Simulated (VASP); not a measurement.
# Zr2PdO6 (Fm-3m) in VASP: single point with PBE

Aim: the single point of Zr2PdO6 with PBE.

Program: VASP 6.6.1. These are calculated values, not measurements. Logs are shortened: lines on timing, memory, paths and dates and some standing lists are left out, and cuts for length are marked.

### 1 The cell of the first run

It takes space group Fm-3m (No. 225, cubic). Conventional cell: a = 7.252 Å, b = 7.252 Å, c = 7.252 Å, α = 90.00°, β = 90.00°, γ = 90.00°. Zr (site symmetry -43m) has 12 O at 2.57 Å and 4 Pd at 3.14 Å within 3.4 Å. Pd (site symmetry m-3m) has 6 O at 1.89 Å within 2.5 Å. O (site symmetry 4mm) has 1 Pd at 1.89 Å and 8 O at 2.46 to 2.67 Å and 4 Zr at 2.57 Å within 2.7 Å.

### 2 Single point, PBE

Input file POSCAR:

```
Zr2PdO6
1.0
    0.0000000000      3.6260556765      3.6260556765
    3.6260556765      0.0000000000      3.6260556765
    3.6260556765      3.6260556765      0.0000000000
Zr Pd O
2 1 6
Direct
    0.2500000000      0.2500000000      0.2500000000
    0.7500000000      0.7500000000      0.7500000000
    0.0000000000      0.0000000000      0.0000000000
    0.7395875797      0.2604124203      0.2604124203
    0.2604124203      0.7395875797      0.7395875797
    0.2604124203      0.7395875797      0.2604124203
    0.7395875797      0.2604124203      0.7395875797
    0.2604124203      0.2604124203      0.7395875797
    0.7395875797      0.7395875797      0.2604124203
```

Input file INCAR.step1:

```
  PREC = Accurate
  ENCUT = 520
  EDIFF = 1E-6
  ISMEAR = 0
  SIGMA = 0.01
  LREAL = False
  LASPH = True
  NELM = 60
  ALGO = Normal
  ISIF = 2
  LWAVE = False
  LCHARG = True
  LMAXMIX = 4
  GGA = PE
  NBANDS = 45
```

Input file KPOINTS.step1:

```
Automatic mesh
0
Gamma
  8 8 8
```

Input file INCAR.step2:

```
  PREC = Accurate
  ENCUT = 520
  EDIFF = 1E-6
  ISMEAR = -5
  SIGMA = 0.01
  LREAL = False
  LASPH = True
  NELM = 60
  ALGO = Normal
  ISIF = 2
  LWAVE = False
  LCHARG = False
  LMAXMIX = 4
  GGA = PE
  LORBIT = 11
  NBANDS = 45
  NEDOS = 2001
  ICHARG = 11
```

Input file KPOINTS.step2:

```
Automatic mesh
0
Gamma
  12 12 12
```

Potentials or basis: VASP PAW PBE potentials, release 64 (Zr_sv, Pd, O).

Launch:

```bash
$ cat potpaw_PBE.64/Zr_sv/POTCAR potpaw_PBE.64/Pd/POTCAR potpaw_PBE.64/O/POTCAR > POTCAR
$ cp INCAR.step1 INCAR
$ cp KPOINTS.step1 KPOINTS
$ mpirun -np 1 vasp_std > vasp.out
$ cp INCAR.step2 INCAR
$ cp KPOINTS.step2 KPOINTS
$ mpirun -np 1 vasp_std > vasp.out
```

OUTCAR:

```text
PREC = Accurate
   ENCUT = 520
   EDIFF = 1E-6
   ISMEAR = -5
   LREAL = False
   LASPH = True
   NELM = 60
   ISIF = 2
   GGA = PE
   LORBIT = 11
   ICHARG = 11

 ion  position               nearest neighbor table
   1  0.250  0.250  0.250-   4 2.57   6 2.57   8 2.57   5 2.57   7 2.57   8 2.57   5 2.57   6 2.57
                             9 2.57   4 2.57   7 2.57   9 2.57   3 3.14   3 3.14   3 3.14   3 3.14
   2  0.750  0.750  0.750-   5 2.57   6 2.57   8 2.57   4 2.57   7 2.57   8 2.57   4 2.57   6 2.57
                             9 2.57   5 2.57   7 2.57   9 2.57   3 3.14   3 3.14   3 3.14   3 3.14
   3  0.000  0.000  0.000-   4 1.89   5 1.89   6 1.89   7 1.89   8 1.89   9 1.89   2 3.14   2 3.14
                             1 3.14   2 3.14   2 3.14   1 3.14   1 3.14   1 3.14
   4  0.740  0.260  0.260-   3 1.89   1 2.57   1 2.57   2 2.57   2 2.57
   5  0.260  0.740  0.740-   3 1.89   1 2.57   2 2.57   1 2.57   2 2.57
   6  0.260  0.740  0.260-   3 1.89   1 2.57   1 2.57   2 2.57   2 2.57
   7  0.740  0.260  0.740-   3 1.89   1 2.57   2 2.57   1 2.57   2 2.57
   8  0.260  0.260  0.740-   3 1.89   1 2.57   1 2.57   2 2.57   2 2.57
   9  0.740  0.740  0.260-   3 1.89   1 2.57   2 2.57   1 2.57   2 2.57

  LATTYP: Found a face centered cubic cell.
 ALAT       =     7.2521113530

  Lattice vectors:

 A1 = (   0.0000000000,   3.6260556765,   3.6260556765)
 A2 = (   3.6260556765,   0.0000000000,   3.6260556765)
 A3 = (   3.6260556765,   3.6260556765,   0.0000000000)

Analysis of symmetry for initial positions (statically):
=====================================================================
 Subroutine PRICEL returns:
 Original cell was already a primitive cell.

 Routine SETGRP: Setting up the symmetry group for a
 face centered cubic supercell.

 Subroutine GETGRP returns: Found 48 space group operations
 (whereof 48 operations were pure point group operations)
 out of a pool of 48 trial point group operations.

The static configuration has the point symmetry O_h .

Analysis of symmetry for dynamics (positions and initial velocities):
=====================================================================
 Subroutine PRICEL returns:
 Original cell was already a primitive cell.

 Routine SETGRP: Setting up the symmetry group for a
 face centered cubic supercell.

 Subroutine GETGRP returns: Found 48 space group operations
 (whereof 48 operations were pure point group operations)
 out of a pool of 48 trial point group operations.

The dynamic configuration has the point symmetry O_h .

 Subroutine INISYM returns: Found 48 space group operations
 (whereof 48 operations are pure point group operations),
 and found     1 'primitive' translations

----------------------------------------------------------------------------------------

                                     Primitive cell

  volume of cell :      95.3528

  direct lattice vectors                    reciprocal lattice vectors
     0.000000000  3.626055677  3.626055677    -0.137890878  0.137890878  0.137890878
     3.626055677  0.000000000  3.626055677     0.137890878 -0.137890878  0.137890878
     3.626055677  3.626055677  0.000000000     0.137890878  0.137890878 -0.137890878

  length of vectors
     5.128017116  5.128017116  5.128017116     0.238834006  0.238834006  0.238834006

  position of ions in fractional coordinates (direct lattice)
     0.250000000  0.250000000  0.250000000
     0.750000000  0.750000000  0.750000000
     0.000000000  0.000000000  0.000000000
     0.739587580  0.260412420  0.260412420
     0.260412420  0.739587580  0.739587580
     0.260412420  0.739587580  0.260412420
     0.739587580  0.260412420  0.739587580
     0.260412420  0.260412420  0.739587580
     0.739587580  0.739587580  0.260412420

  ion indices of the primitive-cell ions
   primitive index   ion index
                 1           1
                 2           2
                 3           3
                 4           4
                 5           5
                 6           6
                 7           7
                 8           8
                 9           9

----------------------------------------------------------------------------------------

 KPOINTS: Automatic mesh

Automatic generation of k-mesh.
 Grid dimensions read from file:
 generate k-points for:   12   12   12

 Generating k-lattice:

  Cartesian coordinates                     Fractional coordinates (reciprocal lattice)
    -0.011490906  0.011490906  0.011490906     0.083333333  0.000000000  0.000000000
     0.011490906 -0.011490906  0.011490906     0.000000000  0.083333333  0.000000000
     0.011490906  0.011490906 -0.011490906     0.000000000  0.000000000  0.083333333

  Length of vectors
     0.019902834  0.019902834  0.019902834

  Shift w.r.t. Gamma in fractional coordinates (k-lattice)
     0.000000000  0.000000000  0.000000000

 TETIRR: Found    247 inequivalent tetrahedra from    10368

 Subroutine IBZKPT returns following result:
 ===========================================

 Found     72 irreducible k-points:

 Following reciprocal coordinates:
            Coordinates               Weight
  0.000000  0.000000  0.000000      1.000000
  0.083333  0.000000  0.000000      8.000000
  0.166667  0.000000  0.000000      8.000000
  0.250000  0.000000  0.000000      8.000000
  0.333333  0.000000  0.000000      8.000000
  0.416667  0.000000  0.000000      8.000000
[... 16 lines left out ...]
  0.500000  0.166667  0.000000     24.000000
 -0.416667  0.166667  0.000000     24.000000
 [... further k-points ...]
   k-points           NKPTS =     72   k-points in BZ     NKDIM =     72   number of bands    NBANDS=     45
   number of dos      NEDOS =   2001   number of ions     NIONS =      9
   total plane-waves  NPLWV =  64000
   dimension x,y,z NGX =    40 NGY =   40 NGZ =   40
   dimension x,y,z NGXF=    80 NGYF=   80 NGZF=   80
   ions per type =               2   1   6
   NGX,Y,Z   is equivalent  to a cutoff of  12.97, 12.97, 12.97 a.u.
   NGXF,Y,Z  is equivalent  to a cutoff of  25.94, 25.94, 25.94 a.u.
 SYSTEM =  unknown system
   PREC   = accura    normal or accurate (medium, high low for compatibility)
   ISTART =      0    job   : 0-new  1-cont  2-samecut
   ICHARG =     11    charge: 1-file 2-atom 10-const
   ISPIN  =      1    spin polarized calculation?
   LNONCOLLINEAR =      F non collinear calculations
   LSORBIT =      F    spin-orbit coupling
   LASPH  =      T    aspherical Exc in radial PAW
   ENCUT  =  520.0 eV  38.22 Ry    6.18 a.u.   9.53  9.53  9.53*2*pi/ulx,y,z
   NELM   =     60;   NELMIN=  2; NELMDL=  0     # of ELM steps
   EDIFF  = 0.1E-05   stopping-criterion for ELM
   LREAL  =      F    real-space projection
   EDIFFG = 0.1E-04   stopping-criterion for IOM
   NSW    =      0    number of steps for IOM
   IBRION =     -1    ionic relax: 0-MD 1-quasi-New 2-CG
   NFREE  =      0    steps in history (QN), initial steepest desc. (CG)
   ISIF   =      2    stress and relaxation
   ISYM   =      2    0-nonsym 1-usesym 2-fastsym
   POTIM  = 0.5000    time-step for ionic-motion
   TEBEG  =    0.0;   TEEND  =   0.0 temperature during run
   PSTRESS=    0.0 pullay stress
   NELECT =      70.0000    total number of electrons
   NUPDOWN=      -1.0000    fix difference up-down
   EMIN   =  10.00;   EMAX   =-10.00  energy-range for DOS
   EFERMI =   0.00;   METHOD = LEGACY
   ISMEAR =    -5;   SIGMA  =   0.01  broadening in eV -4-tet -1-fermi 0-gaus
   EFERMI_NEDOS =   21; number of points for ismear=-14 and -15
   IALGO  =     38    algorithm
   IMIX   =      4    mixing-type and parameters
     AMIX     =   0.40;   BMIX     =  1.00
     AMIX_MAG =   1.60;   BMIX_MAG =  1.00
  volume/ion in A,a.u.               =      10.59        71.50
  Fermi-wavevector in a.u.,A,eV,Ry     =   1.476827  2.790799 29.674563  2.181019
  Thomas-Fermi vector in A             =   2.591306
   LORBIT       =     11    0 simple, 1 ext, 2 COOP (PROOUT), +10 PAW based schemes
   GGA     = PE    functional components
   LHFCALC =     F    Hartree Fock is set to
   AEXX    =    0.0000 exact exchange contribution
   IVDW    =     0    specifies the selected vdW correction
   LEPSILON=     F    determine dielectric tensor
   LRPA    =     F    only Hartree local field effects (RPA)
 non-spin polarized calculation
 Fermi weights with tetrahedron method with Bloechl corrections
  energy-cutoff  :      520.00
  volume of cell :       95.35
 maximum number of plane-waves:      2637
 NGX is ok and might be reduce to    40

 number of electron      69.9999990 magnetization

 Free energy of the ion-electron system (eV)
  ---------------------------------------------------
  ext. energy  EPLUGINS =         0.00000000
  ---------------------------------------------------
  free energy    TOTEN  =       -64.81606341 eV

  energy without entropy =      -64.81606341  energy(sigma->0) =      -64.81606341

 E-fermi :   8.0605     XC(G=0): -12.2155

 val. band max:        8.0578701702   @ k =   0.5000   0.5000   0.0000
 cond. band min:       8.2422456505   @ k =   0.0000   0.0000   0.0000
 fundamental gap:      0.1843754803
 Fermi energy:         8.0605051604

 k-point     1 :       0.0000    0.0000    0.0000
  band No.  band energies     occupation
      1     -42.5070      2.00000
      2     -42.4793      2.00000
      3     -20.4022      2.00000
      4     -20.4022      2.00000
      5     -20.4022      2.00000
      6     -20.2858      2.00000
[... 37 lines left out ...]
     44      10.8822      0.00000
     45      10.8822      0.00000

 k-point     2 :       0.0833    0.0000    0.0000
  band No.  band energies     occupation
      1     -42.5065      2.00000
      2     -42.4797      2.00000
      3     -20.4018      2.00000
      4     -20.4006      2.00000
      5     -20.4006      2.00000
      6     -20.2901      2.00000
[... 37 lines left out ...]
     44      10.9119      0.00000
     45      10.9119      0.00000

 k-point     3 :       0.1667    0.0000    0.0000
  band No.  band energies     occupation
      1     -42.5050      2.00000
      2     -42.4810      2.00000
      3     -20.4003      2.00000
      4     -20.3959      2.00000
      5     -20.3959      2.00000
      6     -20.3019      2.00000
[... 37 lines left out ...]
     44      11.0408      0.00000
     45      11.0408      0.00000

 k-point     4 :       0.2500    0.0000    0.0000
  band No.  band energies     occupation
      1     -42.5028      2.00000
      2     -42.4832      2.00000
      3     -20.3974      2.00000
      4     -20.3881      2.00000
      5     -20.3881      2.00000
      6     -20.3190      2.00000
[... 901 lines left out ...]
     44      11.6106      0.00000
     45      11.6673      0.00000

 k-point    23 :       0.5000    0.1667    0.0000
  band No.  band energies     occupation
      1     -42.4951      2.00000
      2     -42.4905      2.00000
      3     -20.4215      2.00000
      4     -20.4068      2.00000
      5     -20.3944      2.00000
      6     -20.3175      2.00000
[... 37 lines left out ...]
     44      11.7440      0.00000
     45      11.8068      0.00000

 k-point    24 :      -0.4167    0.1667    0.0000
  band No.  band energies     occupation
      1     -42.4937      2.00000
      2     -42.4919      2.00000
      3     -20.4303      2.00000
      4     -20.3958      2.00000
      5     -20.3797      2.00000
      6     -20.3336      2.00000
[... 37 lines left out ...]
     44      11.7647      0.00000
     45      11.8197      0.00000

 [... further k-points ...]
[... 5 lines left out ...]
  --------------------------------------------------------------------------------------
  -------------------------------------------------------------------------------------
  Total        0.1613583      0.1613583      0.1613583     -0.0000000     -0.0000000      0.0000000
  in kB        2.7112426      2.7112426      2.7112426     -0.0000000     -0.0000000      0.0000000
  external PRESSURE =       2.7112426 kB  Pullay stress =       0.0000000 kB

 VOLUME and BASIS-vectors are now :
 -----------------------------------------------------------------------------
  energy-cutoff  :      520.00
  volume of cell :       95.35
      direct lattice vectors                 reciprocal lattice vectors
     0.000000000  3.626055677  3.626055677    -0.137890878  0.137890878  0.137890878
     3.626055677  0.000000000  3.626055677     0.137890878 -0.137890878  0.137890878
     3.626055677  3.626055677  0.000000000     0.137890878  0.137890878 -0.137890878

 POSITION                                       TOTAL-FORCE (eV/Angst)
 -----------------------------------------------------------------------------------
      1.81303      1.81303      1.81303         0.000000      0.000000      0.000000
      5.43908      5.43908      5.43908         0.000000     -0.000000     -0.000000
      0.00000      0.00000      0.00000         0.000000      0.000000     -0.000000
      1.88854      3.62606      3.62606         0.042430      0.000000      0.000000
      5.36357      3.62606      3.62606        -0.042430      0.000000      0.000000
      3.62606      1.88854      3.62606         0.000000      0.042430      0.000000
      3.62606      5.36357      3.62606         0.000000     -0.042430      0.000000
      3.62606      3.62606      1.88854         0.000000      0.000000      0.042430
      3.62606      3.62606      5.36357         0.000000      0.000000     -0.042430
 -----------------------------------------------------------------------------------
    total drift:                                0.000000      0.000000      0.000000

  FREE ENERGIE OF THE ION-ELECTRON SYSTEM (eV)
  ---------------------------------------------------
  free  energy   TOTEN  =       -64.8160634057 eV

  energy  without entropy=      -64.8160634057  energy(sigma->0) =      -64.81606341

 total charge

# of ion       s       p       d       tot
------------------------------------------
    1        2.107   5.968   1.147   9.221
    2        2.107   5.968   1.147   9.221
    3        0.674   1.296   8.579  10.549
    4        1.589   3.373   0.000   4.961
    5        1.589   3.373   0.000   4.961
    6        1.589   3.373   0.000   4.961
    7        1.589   3.373   0.000   4.961
    8        1.589   3.373   0.000   4.961
    9        1.589   3.373   0.000   4.961
--------------------------------------------------
tot         14.421  33.467  10.872  58.760
```

Run time: 4 min. Hardware: 1 thread of AMD EPYC 9R45 (Zen 5), shared host; peak memory 0.38 GiB.

What came out:

```yaml
Valence_electrons_inside_the_program's_atomic_spheres: Zr 9.22; Pd 10.55; O 4.96
```
